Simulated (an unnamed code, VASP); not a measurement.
# Al38Si56O73 (amorphous Al2O3 against Si(100), 8.9 A): VASP beside the unnamed code, part 2 of 2

Aim: how closely do two programs agree when they are given the same cell, functional and k mesh? Of the first pair: The structure shown is the start of the unnamed-code relaxation below; VASP solves that cell, so the two are compared at the walk's first step.

VASP 6.6.1 and the unnamed code.

So far. Step 3 (VASP: single point, PBE, start cell, pair 1): The run ends at a pressure of -0.46 GPa, with forces up to 1.6 eV/Å.

### 4. Comparison

Known differences besides the potentials themselves: the cutoff is 420 eV in the unnamed code and 520 eV in VASP (PREC = Accurate, projectors in real space). Total energies have different zeros and are not compared.

Forces on 10 of the 167 atoms, those with the largest forces and the largest differences (eV/Å; atoms numbered as in POSCAR):

| atom | unnamed code x, y, z | VASP x, y, z |
| --- | --- | --- |
| Si2 | 0.239, 0.637, 1.090 | 0.244, 0.671, 1.145 |
| Si3 | -0.232, 0.255, -1.113 | -0.233, 0.254, -1.111 |
| Si8 | -0.051, 0.234, 1.240 | -0.037, 0.250, 1.285 |
| Si36 | -0.513, -1.038, 1.035 | -0.457, -1.024, 1.089 |
| Si39 | -0.457, -0.626, -0.433 | -0.474, -0.597, -0.511 |
| Si41 | -0.246, -0.680, -1.190 | -0.248, -0.652, -1.221 |
| Si50 | -0.473, 0.016, 1.073 | -0.483, 0.002, 1.127 |
| Si53 | -0.135, 0.490, -0.410 | -0.165, 0.464, -0.526 |
| O150 | 0.184, -0.018, 0.258 | 0.141, 0.028, 0.323 |
| O164 | 0.933, 0.595, 0.352 | 0.944, 0.608, 0.353 |

The forces differ by 18 meV/Å r.m.s., which is 6.1 % of the r.m.s. force of 0.288 eV/Å (both taken over all components).

### 5. The unnamed code: relaxation, PBE

This run makes the geometry at which the two programs are then compared. The cell compared in this pair holds 2344.90 Å³, against 2352.23 Å³ for the pair before.

The structure compared here is the end of the unnamed-code relaxation.

This is the run of step 2 again, met here at its other cell.

### 6. VASP: single point, PBE, cell relaxed in part, pair 2

The same cell, functional, mesh and smearing now go to VASP, with its own data sets.

Input file INCAR:

```
SYSTEM = Al38Si56O73
PREC = Accurate
ENCUT = 600
EDIFF = 1E-06
NELM = 120
ISMEAR = -1
SIGMA = 0.025
LREAL = Auto
ALGO = Normal
GGA = PE
NBANDS = 504
LORBIT = 11
LWAVE = .FALSE.
LCHARG = .FALSE.
ISIF = 2
LASPH = .TRUE.
GGA_COMPAT = .FALSE.
EFERMI = MIDGAP
```

Input file POSCAR:

```
Al38Si56O73
1.0
   10.9000000000      0.0000000000      0.0000000000
    0.0000000000     10.9000000000      0.0000000000
    0.0000000000      0.0000000000     19.7365670000
Si Al O
56 38 73
Direct
    0.0057500000      0.9974700000      0.2502800000
    0.1483800000      0.1222800000      0.0398700000
    0.9921700000      0.2390500000      0.1036700000
    0.1127500000      0.3647600000      0.1777700000
    0.2652500000      0.9947700000      0.1085800000
    0.3799700000      0.1270400000      0.1797900000
    0.2434300000      0.2467500000      0.2493500000
    0.3511000000      0.3519700000      0.0432800000
    0.1247300000      0.1199600000      0.3238000000
    0.9908000000      0.2468100000      0.3906300000
    0.0986600000      0.3948300000      0.4535300000
    0.2418600000      0.9835100000      0.3950000000
    0.3927300000      0.0935300000      0.4552700000
    0.3665100000      0.3779700000      0.3190800000
    0.9961300000      0.4963900000      0.2472100000
    0.1369300000      0.6294000000      0.0507700000
    0.0115400000      0.7603300000      0.1184400000
    0.1437200000      0.8781600000      0.1851200000
    0.2491100000      0.4915300000      0.1166300000
    0.3801400000      0.6156900000      0.1847800000
    0.2605600000      0.7468400000      0.2545700000
    0.3509500000      0.8326800000      0.0389100000
    0.1213100000      0.6221000000      0.3127900000
    0.9702800000      0.7271500000      0.3722400000
    0.0762300000      0.8600300000      0.4410700000
    0.2416100000      0.5099000000      0.3883800000
    0.3437500000      0.6417100000      0.4704200000
    0.3861800000      0.8664900000      0.3300200000
    0.4949100000      0.0035300000      0.2560700000
    0.6349100000      0.1122400000      0.0365200000
[... 131 atom lines left out ...]
    0.4808600000      0.1376000000      0.7456800000
    0.4177000000      0.8445200000      0.9618300000
    0.0467600000      0.7550700000      0.5039600000
    0.6583900000      0.3094200000      0.7433600000
    0.3724600000      0.2011100000      0.8594400000
    0.5303600000      0.8341900000      0.7164600000
```

Input file KPOINTS:

```
Automatic mesh
0
Gamma
1 1 1
0 0 0
```

Potentials, in the order of the species: Si, Al and O (PBE family, release 64).

Started as:

```
> export OMP_NUM_THREADS=3
> mpirun -np 1 vasp_gam
```

Numbers of over 12 decimals in the logs are rounded to 6 here.

Output:

```text
[... set-up lines as in an earlier step ...]
 entering main loop
       N       E                     dE             d eps       ncg     rms          rms(c)
DAV:   1     0.642250364809E+04    0.64225E+04   -0.45113E+05  1016   0.164E+03
DAV:   2    -0.528657232088E+03   -0.69512E+04   -0.66264E+04  1224   0.338E+02
DAV:   3    -0.123660116584E+04   -0.70794E+03   -0.70026E+03  1192   0.109E+02
DAV:   4    -0.125355519117E+04   -0.16954E+02   -0.16860E+02  1184   0.182E+01
[...]
DAV:  18    -0.112213258331E+04    0.64296E-05   -0.96544E-05  1304   0.205E-02    0.149E-02
DAV:  19    -0.112213258365E+04   -0.33488E-06   -0.39718E-05  1136   0.993E-03    0.881E-03
DAV:  20    -0.112213258298E+04    0.67287E-06   -0.50694E-06  1088   0.394E-03
   1 F= -.11221326E+04 E0= -.11221326E+04  d E =-.256191E-04
```

Hardware: 1 × NVIDIA H100 80GB HBM3 (shared with other runs) with 1 MPI rank × 3 threads of AMD EPYC 7R13 (Zen 3), shared host.

Parts of OUTCAR (step 6):

```text
  FREE ENERGIE OF THE ION-ELECTRON SYSTEM (eV)
  ---------------------------------------------------
  free  energy   TOTEN  =     -1122.1325829765 eV

  energy  without entropy=    -1122.1325573574  energy(sigma->0) =    -1122.13257017
```

The run ends at a pressure of -0.90 GPa, with forces up to 0.10 eV/Å.

### 7. Differences

What differs besides the data sets and the points named for the pairs above, as far as they apply: the cutoff is 420 eV in the unnamed code and 600 eV in VASP (PREC = Accurate, projectors in real space). Total energies have different zeros and are not compared.

The two programs side by side:

| quantity | unnamed code | VASP | difference |
| --- | --- | --- | --- |
| pressure (GPa) | -0.70 | -0.90 | +0.19 |
| gap on the k mesh (eV) | 0.532 | 0.537 | -0.004 |

Forces on 8 of the 167 atoms, those with the largest forces and the largest differences (eV/Å; atoms numbered as in POSCAR):

| atom | unnamed code x, y, z | VASP x, y, z |
| --- | --- | --- |
| Si30 | 0.002, 0.017, 0.005 | 0.005, 0.056, 0.070 |
| Si36 | 0.008, -0.017, -0.004 | 0.054, -0.024, 0.068 |
| Si39 | 0.000, -0.003, 0.019 | -0.019, 0.025, -0.049 |
| Si44 | 0.017, 0.003, 0.017 | 0.056, 0.023, 0.073 |
| Si53 | 0.001, -0.001, 0.007 | -0.048, -0.016, -0.087 |
| O102 | 0.011, -0.027, 0.023 | 0.031, -0.062, 0.050 |
| O121 | 0.000, -0.024, -0.012 | -0.019, -0.074, -0.046 |
| O136 | -0.021, -0.006, -0.026 | -0.060, -0.031, -0.053 |

The forces differ by 17 meV/Å r.m.s., which is 80.3 % of the r.m.s. force of 0.021 eV/Å (both taken over all components). A gap on the mesh is an upper bound, since the band edges may lie between its points.

### 8. Summary of results

```
r.m.s. force difference (single point, PBE, start cell, pair 1)           : 6.1 % of the r.m.s. force
r.m.s. force difference (single point, PBE, cell relaxed in part, pair 2) : 17 meV/Å
```

**Reading.** The r.m.s. force difference is 6.1 % of the r.m.s. force (single point, PBE, start cell, pair 1), beyond the 3 % picked in this series as the mark of a large difference. What causes the difference of the single point, PBE, start cell, pair 1 pair stays open here. What causes the difference of the single point, PBE, cell relaxed in part, pair 2 pair stays open here. How closely two codes agree says nothing of how well the functional describes the real material.

[Lines on the potential files, build, host, timing and source positions are cut from VASP's logs without a mark.]

[Logs are printed without paths, hosts, clocks, repeated set-up lines and the standing remarks that a program may print on its own settings, such as how far it seeks lower states.]

[Hosts, paths, dates, database ids (printed as entryN), source tags and the programs' standing remarks are cut or masked in the printed files.]

[VASP runs that did not converge can be left out without a line of their own.]
